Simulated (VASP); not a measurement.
OSZICAR of a VASP run on YN (rock salt):

File OSZICAR:
```
       N       E                     dE             d eps       ncg     rms          rms(c)
DAV:   1    -0.213071541446E+02   -0.21307E+02   -0.40622E-01   696   0.548E+00    0.143E+00
DAV:   2    -0.213061930588E+02    0.96109E-03   -0.22614E-02   832   0.164E+00    0.120E+00
DAV:   3    -0.213044702420E+02    0.17228E-02   -0.60938E-03   812   0.661E-01    0.103E+00
DAV:   4    -0.213039509159E+02    0.51933E-03   -0.93510E-04  1008   0.277E-01    0.654E-01
DAV:   5    -0.213037538072E+02    0.19711E-03   -0.40246E-04   820   0.153E-01    0.354E-01
DAV:   6    -0.213037129983E+02    0.40809E-04   -0.46502E-05   952   0.640E-02    0.206E-01
DAV:   7    -0.213036962975E+02    0.16701E-04   -0.17602E-05  1024   0.333E-02    0.133E-01
DAV:   8    -0.213036931693E+02    0.31282E-05   -0.42931E-06   944   0.188E-02    0.820E-02
DAV:   9    -0.213036925363E+02    0.63299E-06   -0.14039E-06   524   0.124E-02
   1 F= -.21303693E+02 E0= -.21303693E+02  d E =-.150237E-16
```

Question: Which electronic solver shows in the log?

Answer: It is blocked Davidson (ALGO = Normal, or the opening steps of other solvers). The INCAR had ALGO = Normal.

Question: Can the final energy be trusted as converged?

Answer: The calculation finished and met its thresholds. It stopped with EDIFF = 1E-6, NELM = 60 (HSE06 screened hybrid, plane waves, VASP's PBE PAW potentials (set 64)).

The compound is YN in the rock salt structure. This cell is one point of a volume scan, at 1.03 of the reference volume. The cell's shape comes from a PBE relaxation.
